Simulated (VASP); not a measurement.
Calculation: LDA (Ceperley-Alder, Perdew-Zunger), VASP's LDA PAW potentials (set 64) (plane waves; VASP).

VASP ran on this input.

INCAR:
```
SYSTEM = FeCo
PREC = Accurate; ENCUT = 300; LREAL = .False.
LASPH = .True.
EDIFF = 1E-6; NELM = 100; ALGO = Normal
LMAXMIX = 4
ISMEAR = -1; SIGMA = 0.1
ISPIN = 2
ISIF = 2
LWAVE = .False.; LCHARG = .False.; LORBIT = 11
```

File KPOINTS:
```
Automatic mesh
0
Gamma
1 1 1
0 0 0
```

File POSCAR:
```
FeCo
1
    2.8086520000     0.0000000000     0.0000000000
    0.0000000000     2.8086520000     0.0000000000
    0.0000000000     0.0000000000     2.8086520000
Fe Co
1 1
Direct
  0.0000000000   0.0000000000   0.0000000000
  0.5000000000   0.5000000000   0.5000000000
```

POTCAR, in this order: Fe Co (LDA.64 set). Program: vasp_std. The INCAR's line for the spin-polarised start is left out here.

What VASP printed:

**OSZICAR**
```
       N       E                     dE             d eps       ncg     rms          rms(c)
DAV:   1     0.452478660693E+02    0.45248E+02   -0.59274E+03    72   0.932E+02
DAV:   2    -0.217461202092E+02   -0.66994E+02   -0.63071E+02    64   0.180E+02
DAV:   3    -0.233312790758E+02   -0.15852E+01   -0.15487E+01    64   0.374E+01
DAV:   4    -0.233563676466E+02   -0.25089E-01   -0.25085E-01    96   0.365E+00
DAV:   5    -0.233564172509E+02   -0.49604E-04   -0.49603E-04    64   0.177E-01    0.187E+01
DAV:   6    -0.236882516512E+02   -0.33183E+00   -0.11865E+00    72   0.242E+01    0.109E+01
DAV:   7    -0.241520374658E+02   -0.46379E+00   -0.25152E+00    72   0.449E+01    0.129E+01
DAV:   8    -0.236691726871E+02    0.48286E+00   -0.16355E+00    88   0.350E+01    0.504E+00
DAV:   9    -0.236634998762E+02    0.56728E-02   -0.57353E-02   104   0.613E+00    0.136E+00
DAV:  10    -0.236633670678E+02    0.13281E-03   -0.20366E-03    64   0.546E-01    0.188E-01
DAV:  11    -0.236637065413E+02   -0.33947E-03   -0.61429E-05    64   0.131E-01    0.533E-02
DAV:  12    -0.236637042899E+02    0.22513E-05   -0.12915E-05    80   0.908E-02    0.266E-02
DAV:  13    -0.236637054984E+02   -0.12084E-05   -0.14546E-06    40   0.190E-02    0.995E-03
DAV:  14    -0.236637056142E+02   -0.11582E-06   -0.42167E-07    32   0.109E-02
   1 F= -.23663706E+02 E0= -.23660258E+02  d E =-.689429E-02  mag=     4.9906
```

File OUTCAR:
```
------------------------ aborting loop because EDIFF is reached ----------------------------------------
  FORCE on cell =-STRESS in cart. coord.  units (eV):
  Direction    XX          YY          ZZ          XY          YZ          ZX
  --------------------------------------------------------------------------------------
  Total       -4.7954933     -4.7954933     -4.7954933      0.0000000     -0.0000000     -0.0000000
  in kB     -346.7768296   -346.7768296   -346.7768296      0.0000000     -0.0000000     -0.0000000
  external PRESSURE =    -346.7768296 kB  Pullay stress =       0.0000000 kB
  volume of cell :       22.16
      direct lattice vectors                 reciprocal lattice vectors
     2.808652000  0.000000000  0.000000000     0.356042685  0.000000000  0.000000000
     0.000000000  2.808652000  0.000000000     0.000000000  0.356042685  0.000000000
     0.000000000  0.000000000  2.808652000     0.000000000  0.000000000  0.356042685
  FREE ENERGIE OF THE ION-ELECTRON SYSTEM (eV)
  ---------------------------------------------------
  free  energy   TOTEN  =       -23.6637056142 eV

  energy  without entropy=      -23.6568113230  energy(sigma->0) =      -23.66025847

 total charge

# of ion       s       p       d       tot
------------------------------------------
    1        0.743   0.000   6.612   7.355
    2        0.732   0.000   7.678   8.410
--------------------------------------------------
tot          1.476   0.000  14.290  15.766

 magnetization (x)

# of ion       s       p       d       tot
------------------------------------------
    1        0.002   0.000   2.972   2.974
    2       -0.005   0.000   1.940   1.934
--------------------------------------------------
tot         -0.004   0.000   4.912   4.909
```
(Selected blocks of OUTCAR.)

At this cut-off the stress carries a Pulay error, which pulls relaxed volumes low. The run has a spin-polarised start.

The structure comes from a computed database's FeCo entry; how it stands against other phases isn't given here. The cell was not relaxed at this level. The k-mesh is Γ alone (spacing 2.24 per Å, 2π included), far too coarse for a metal with two atoms in the cell, so the energy, the moments and the large negative pressure are not converged and don't describe real FeCo. The run is one of a series of settings (KPOINTS 1×1×1 Γ-centred mesh against the base run), some of them coarse on purpose.
